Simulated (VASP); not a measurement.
Computed with r2SCAN meta-GGA, VASP's PBE PAW potentials (set 64) (plane waves; VASP).

A VASP calculation is set up with these files.

### KPOINTS
```
Automatic mesh
0
Gamma
8 8 8
0 0 0
```

File POSCAR:
```
KCl
1
    0.0000000000     3.1450000000     3.1450000000
    3.1450000000     0.0000000000     3.1450000000
    3.1450000000     3.1450000000     0.0000000000
K Cl
1 1
Direct
  0.0000000000   0.0000000000   0.0000000000
  0.5000000000   0.5000000000   0.5000000000
```

**INCAR**
```
! general
SYSTEM   =  KCl
PREC     =  Accurate
ENCUT    =  480
LREAL    =  .False.
LASPH    =  .True.

! electronic loop
EDIFF    =  1E-7
NELM     =  100
ALGO     =  Normal
LMIXTAU  =  .True.

! smearing
ISMEAR   =  0
SIGMA    =  0.05

! functional
METAGGA  =  R2SCAN

! ions
IBRION   =  2
NSW      =  40
ISIF     =  3
EDIFFG   =  -0.01
PSTRESS  =  200

! output
LWAVE    =  .False.
LCHARG   =  .False.
```

POTCAR, in this order: K_sv Cl (PBE.64 set). Program: vasp_std.

What VASP printed:

File OUTCAR:
```
 ion  position               nearest neighbor table
   1  0.000  0.000  0.000-   2 3.15   2 3.15   2 3.15   2 3.15   2 3.15   2 3.15
   2  0.500  0.500  0.500-   1 3.15   1 3.15   1 3.15   1 3.15   1 3.15   1 3.15
  LATTYP: Found a face centered cubic cell.
 ALAT       =     6.2900000000
 Subroutine PRICEL returns:
 Original cell was already a primitive cell.
 Subroutine GETGRP returns: Found 48 space group operations
The static configuration has the point symmetry O_h .
The dynamic configuration has the point symmetry O_h .
 Subroutine INISYM returns: Found 48 space group operations
 Subroutine IBZKPT returns following result:
 Found     29 irreducible k-points:

 Following reciprocal coordinates:
            Coordinates               Weight
  0.000000  0.000000  0.000000      1.000000
  0.125000  0.000000  0.000000      8.000000
  0.250000  0.000000  0.000000      8.000000
  0.375000  0.000000  0.000000      8.000000
  0.500000  0.000000  0.000000      4.000000
  0.125000  0.125000  0.000000      6.000000
  0.250000  0.125000  0.000000     24.000000
  0.375000  0.125000  0.000000     24.000000
  0.500000  0.125000  0.000000     24.000000
 -0.375000  0.125000  0.000000     24.000000
 -0.250000  0.125000  0.000000     24.000000
 -0.125000  0.125000  0.000000     12.000000
  0.250000  0.250000  0.000000      6.000000
  0.375000  0.250000  0.000000     24.000000
  0.500000  0.250000  0.000000     24.000000
 -0.375000  0.250000  0.000000     24.000000
 -0.250000  0.250000  0.000000     12.000000
  0.375000  0.375000  0.000000      6.000000
  0.500000  0.375000  0.000000     24.000000
 -0.375000  0.375000  0.000000     12.000000
  0.500000  0.500000  0.000000      3.000000
  0.375000  0.250000  0.125000     24.000000
  0.500000  0.250000  0.125000     48.000000
 -0.375000  0.250000  0.125000     24.000000
...
```

File OSZICAR:
```
...
DAV:   1    -0.557378892507E+02   -0.39233E+02   -0.10139E+03   772   0.358E+02    0.108E+02
DAV:   2    -0.193355788980E+02    0.36402E+02   -0.46638E+01   752   0.777E+01    0.196E+01
DAV:   3    -0.142838117402E+02    0.50518E+01   -0.13099E+01  1208   0.361E+01    0.229E+01
DAV:   4    -0.132777629836E+02    0.10060E+01   -0.28079E+00  1204   0.174E+01    0.110E+01
DAV:   5    -0.137900292553E+02   -0.51227E+00   -0.12602E+00  1080   0.103E+01    0.132E+00
DAV:   6    -0.137286673404E+02    0.61362E-01   -0.40435E-01   724   0.850E+00    0.718E-01
DAV:   7    -0.137543124752E+02   -0.25645E-01   -0.45717E-02   916   0.283E+00    0.268E-01
DAV:   8    -0.137449989918E+02    0.93135E-02   -0.93866E-03   836   0.145E+00    0.177E-01
DAV:   9    -0.137527681244E+02   -0.77691E-02   -0.36163E-03  1040   0.836E-01    0.938E-02
DAV:  10    -0.137521998442E+02    0.56828E-03   -0.20227E-03   884   0.671E-01    0.583E-02
DAV:  11    -0.137524230202E+02   -0.22318E-03   -0.12715E-04  1004   0.120E-01    0.198E-02
DAV:  12    -0.137525542400E+02   -0.13122E-03   -0.10392E-04   792   0.133E-01    0.213E-02
DAV:  13    -0.137525642675E+02   -0.10028E-04   -0.17736E-05   780   0.569E-02    0.121E-02
DAV:  14    -0.137525663406E+02   -0.20731E-05   -0.11810E-06   844   0.156E-02    0.540E-03
DAV:  15    -0.137525669765E+02   -0.63589E-06   -0.67305E-07   788   0.124E-02    0.208E-03
DAV:  16    -0.137525669395E+02    0.37012E-07   -0.12371E-07   596   0.497E-03
   2 F= -.95868928E+01 E0= -.95868928E+01  d E =-.848016E+00
       N       E                     dE             d eps       ncg     rms          rms(c)
DAV:   1    -0.194000235477E+02   -0.56475E+01   -0.11997E+02   704   0.123E+02    0.150E+01
DAV:   2    -0.164685451957E+02    0.29315E+01   -0.10581E+01  1184   0.295E+01    0.888E+00
DAV:   3    -0.158133266971E+02    0.65522E+00   -0.23403E+00  1132   0.135E+01    0.675E+00
DAV:   4    -0.158267032849E+02   -0.13377E-01   -0.25704E-01   768   0.697E+00    0.371E+00
DAV:   5    -0.156450771348E+02    0.18163E+00   -0.46941E-01  1248   0.689E+00    0.525E-01
DAV:   6    -0.157015446730E+02   -0.56468E-01   -0.19493E-01   712   0.547E+00    0.392E-01
DAV:   7    -0.157049639593E+02   -0.34193E-02   -0.50958E-03  1044   0.887E-01    0.235E-01
DAV:   8    -0.157083735381E+02   -0.34096E-02   -0.93682E-04   904   0.370E-01    0.735E-02
DAV:   9    -0.157074117623E+02    0.96178E-03   -0.22907E-03   728   0.701E-01    0.516E-02
DAV:  10    -0.157070116560E+02    0.40011E-03   -0.13964E-04   736   0.175E-01    0.276E-02
DAV:  11    -0.157070174920E+02   -0.58360E-05   -0.73265E-05  1108   0.894E-02    0.927E-03
DAV:  12    -0.157069954787E+02    0.22013E-04   -0.62042E-06   888   0.377E-02    0.214E-03
DAV:  13    -0.157069969189E+02   -0.14402E-05   -0.51560E-07   960   0.101E-02    0.153E-03
DAV:  14    -0.157069968360E+02    0.82851E-07   -0.20676E-07   752   0.591E-03
   3 F= -.10393225E+02 E0= -.10393225E+02  d E =-.165435E+01
       N       E                     dE             d eps       ncg     rms          rms(c)
DAV:   1    -0.156681569259E+02    0.38840E-01   -0.17112E-01   728   0.469E+00    0.533E-01
DAV:   2    -0.156631659886E+02    0.49909E-02   -0.12300E-02   872   0.117E+00    0.240E-01
DAV:   3    -0.156620122824E+02    0.11537E-02   -0.48294E-03  1184   0.688E-01    0.116E-01
DAV:   4    -0.156621032783E+02   -0.90996E-04   -0.13616E-04   744   0.165E-01    0.725E-02
DAV:   5    -0.156622397779E+02   -0.13650E-03   -0.25726E-04  1220   0.148E-01    0.168E-02
DAV:   6    -0.156621319453E+02    0.10783E-03   -0.13709E-04   728   0.176E-01    0.109E-02
DAV:   7    -0.156621305663E+02    0.13790E-05   -0.48324E-05   704   0.103E-01    0.410E-03
DAV:   8    -0.156621290173E+02    0.15490E-05   -0.41770E-06   736   0.310E-02    0.147E-03
DAV:   9    -0.156621279443E+02    0.10730E-05   -0.10721E-06  1092   0.115E-02    0.140E-03
DAV:  10    -0.156621293386E+02   -0.13943E-05   -0.44012E-07   764   0.814E-03    0.932E-04
DAV:  11    -0.156621287268E+02    0.61177E-06   -0.86669E-08   612   0.416E-03    0.525E-04
DAV:  12    -0.156621287611E+02   -0.34216E-07   -0.16386E-08   428   0.193E-03
   4 F= -.10394786E+02 E0= -.10394786E+02  d E =-.165591E+01
       N       E                     dE             d eps       ncg     rms          rms(c)
DAV:   1    -0.156235770015E+02    0.38552E-01   -0.15280E-01   744   0.444E+00    0.505E-01
DAV:   2    -0.156191307749E+02    0.44462E-02   -0.10982E-02   872   0.111E+00    0.228E-01
DAV:   3    -0.156180991977E+02    0.10316E-02   -0.43305E-03  1200   0.653E-01    0.110E-01
DAV:   4    -0.156181817873E+02   -0.82590E-04   -0.12082E-04   752   0.156E-01    0.691E-02
DAV:   5    -0.156183015935E+02   -0.11981E-03   -0.23224E-04  1228   0.139E-01    0.163E-02
DAV:   6    -0.156182059343E+02    0.95659E-04   -0.11785E-04   728   0.162E-01    0.102E-02
DAV:   7    -0.156182076847E+02   -0.17504E-05   -0.40646E-05   712   0.936E-02    0.376E-03
DAV:   8    -0.156182066517E+02    0.10330E-05   -0.37313E-06   740   0.293E-02    0.138E-03
DAV:   9    -0.156182056688E+02    0.98286E-06   -0.95304E-07  1112   0.105E-02    0.132E-03
DAV:  10    -0.156182069188E+02   -0.12500E-05   -0.39175E-07   756   0.759E-03    0.888E-04
DAV:  11    -0.156182063551E+02    0.56369E-06   -0.80072E-08   572   0.394E-03    0.541E-04
DAV:  12    -0.156182063853E+02   -0.30169E-07   -0.15984E-08   396   0.196E-03
   5 F= -.10394410E+02 E0= -.10394410E+02  d E =-.165553E+01
       N       E                     dE             d eps       ncg     rms          rms(c)
DAV:   1    -0.156818217473E+02   -0.63615E-01   -0.24188E-01   740   0.558E+00    0.615E-01
DAV:   2    -0.156748995873E+02    0.69222E-02   -0.17749E-02   940   0.139E+00    0.292E-01
DAV:   3    -0.156733160735E+02    0.15835E-02   -0.70876E-03  1164   0.820E-01    0.141E-01
DAV:   4    -0.156733826940E+02   -0.66621E-04   -0.20546E-04   824   0.202E-01    0.883E-02
DAV:   5    -0.156735208075E+02   -0.13811E-03   -0.43149E-04  1324   0.199E-01    0.228E-02
DAV:   6    -0.156733519703E+02    0.16884E-03   -0.18843E-04   720   0.201E-01    0.113E-02
DAV:   7    -0.156733779001E+02   -0.25930E-04   -0.51267E-05   712   0.950E-02    0.482E-03
DAV:   8    -0.156733676994E+02    0.10201E-04   -0.49695E-06   744   0.325E-02    0.206E-03
DAV:   9    -0.156733682327E+02   -0.53326E-06   -0.81169E-07  1136   0.665E-03    0.131E-03
DAV:  10    -0.156733675953E+02    0.63733E-06   -0.19374E-07   544   0.514E-03    0.142E-03
DAV:  11    -0.156733683847E+02   -0.78936E-06   -0.13470E-07   516   0.500E-03    0.943E-04
DAV:  12    -0.156733680313E+02    0.35335E-06   -0.22731E-08   460   0.248E-03    0.552E-04
DAV:  13    -0.156733679783E+02    0.53028E-07   -0.35766E-09   392   0.799E-04
   6 F= -.10394587E+02 E0= -.10394587E+02  d E =-.176725E-03
       N       E                     dE             d eps       ncg     rms          rms(c)
DAV:   1    -0.156510197209E+02    0.22348E-01   -0.47099E-02   740   0.246E+00    0.278E-01
DAV:   2    -0.156496459570E+02    0.13738E-02   -0.33963E-03   868   0.616E-01    0.126E-01
DAV:   3    -0.156493230872E+02    0.32287E-03   -0.13392E-03  1196   0.363E-01    0.612E-02
DAV:   4    -0.156493543386E+02   -0.31251E-04   -0.37697E-05   756   0.871E-02    0.383E-02
DAV:   5    -0.156493909716E+02   -0.36633E-04   -0.73397E-05  1224   0.788E-02    0.917E-03
DAV:   6    -0.156493655736E+02    0.25398E-04   -0.36700E-05   728   0.899E-02    0.556E-03
DAV:   7    -0.156493652703E+02    0.30323E-06   -0.12238E-05   712   0.507E-02    0.211E-03
DAV:   8    -0.156493659593E+02   -0.68893E-06   -0.11286E-06   744   0.160E-02    0.770E-04
DAV:   9    -0.156493654419E+02    0.51740E-06   -0.26209E-07   880   0.556E-03    0.685E-04
DAV:  10    -0.156493660882E+02   -0.64633E-06   -0.10046E-07   544   0.412E-03    0.283E-04
DAV:  11    -0.156493657719E+02    0.31625E-06   -0.18551E-08   412   0.178E-03    0.220E-04
DAV:  12    -0.156493657899E+02   -0.17941E-07   -0.22588E-09   384   0.549E-04
   7 F= -.10394863E+02 E0= -.10394863E+02  d E =-.453414E-03
```

### OUTCAR
```
------------------------ aborting loop because EDIFF is reached ----------------------------------------
  FORCE on cell =-STRESS in cart. coord.  units (eV):
  Direction    XX          YY          ZZ          XY          YZ          ZX
  --------------------------------------------------------------------------------------
  Total        5.2555382      5.2555382      5.2555382      0.0000000      0.0000000      0.0000000
  in kB      200.0394275    200.0394275    200.0394275      0.0000000      0.0000000      0.0000000
  external PRESSURE =       0.0394275 kB  Pullay stress =     200.0000000 kB
  volume of cell :       42.09
      direct lattice vectors                 reciprocal lattice vectors
    -0.000000000  2.760963900  2.760963900    -0.181096174  0.181096174  0.181096174
     2.760963900 -0.000000000  2.760963900     0.181096174 -0.181096174  0.181096174
     2.760963900  2.760963900 -0.000000000     0.181096174  0.181096174 -0.181096174
  FREE ENERGIE OF THE ION-ELECTRON SYSTEM (eV)
  ---------------------------------------------------
  free  energy   TOTEN  =       -15.6493657899 eV

  energy  without entropy=      -15.6493657899  energy(sigma->0) =      -15.64936579
  enthalpy is  TOTEN    =       -10.3948634055 eV   P V=        5.2545023843

 reached required accuracy - stopping structural energy minimisation
```
(Selected blocks of OUTCAR.)

### CONTCAR
```
KCl
   1.00000000000000
    -0.0000000000000000    2.7609638997266730    2.7609638997266730
     2.7609638997266730   -0.0000000000000000    2.7609638997266730
     2.7609638997266730    2.7609638997266730   -0.0000000000000000
  K               Cl
     1     1
Direct
     0.0000000000000000    0.0000000000000000    0.0000000000000000
     0.5000000000000000    0.5000000000000000    0.5000000000000000
```

Energy and stress use the plane-wave basis of the starting cell.

The compound is KCl in the rock salt structure. This run relaxes it under an external pressure of 20 GPa, where rock salt is no longer the stable phase: real KCl has by then changed to the CsCl structure. Symmetry was kept, so distortions that lower it aren't found.
